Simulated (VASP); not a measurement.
Input of a VASP 6.6.1 run:

File INCAR:

```
ALGO = Normal
EDIFF = 1E-6
EDIFFG = -0.01
ENCUT = 600
GGA = PE
IBRION = 2
ISIF = 3
ISMEAR = 1
LASPH = True
LCHARG = False
LREAL = False
LWAVE = False
NELM = 80
NSW = 60
PREC = Accurate
SIGMA = 0.2
```

File KPOINTS:

```
k-points
0
Gamma
  8 8 8
```

File POSCAR:

```
TlGa
1.0
    0.0000000000      3.0248848800      3.0248848800
    3.0248848800      0.0000000000      3.0248848800
    3.0248848800      3.0248848800      0.0000000000
Tl Ga
1 1
Direct
    0.0000000000      0.0000000000      0.0000000000
    0.5000000000      0.5000000000      0.5000000000
```

Potentials or basis: VASP PAW PBE potentials, release 64 (Tl_d, Ga_d).

Launch:

```bash
$ cat potpaw_PBE.64/Tl_d/POTCAR potpaw_PBE.64/Ga_d/POTCAR > POTCAR
$ mpirun -np 1 vasp_std > vasp.out
```

Predict the band gap on the k mesh.

none (metal or under the smearing width).

Predict the relaxed cell.

a = 4.239 Å, b = 4.239 Å, c = 4.239 Å, α = 60.00°, β = 60.00°, γ = 60.00°.

Final structure:
```
Tl Ga
1.0
     0.00000    2.99768    2.99768
     2.99768    0.00000    2.99768
     2.99768    2.99768    0.00000
Tl Ga
1 1
Direct
  0.00000 0.00000 0.00000
  0.50000 0.50000 0.50000
```

The run has no spin-orbit coupling, so splittings on Tl are missing.

Run time: the PBE cell relaxation behind this (2 atoms in its input) needed 39 s on one MPI rank of Intel Xeon 6975P-C (Granite Rapids). The host was shared, so the time is rough.
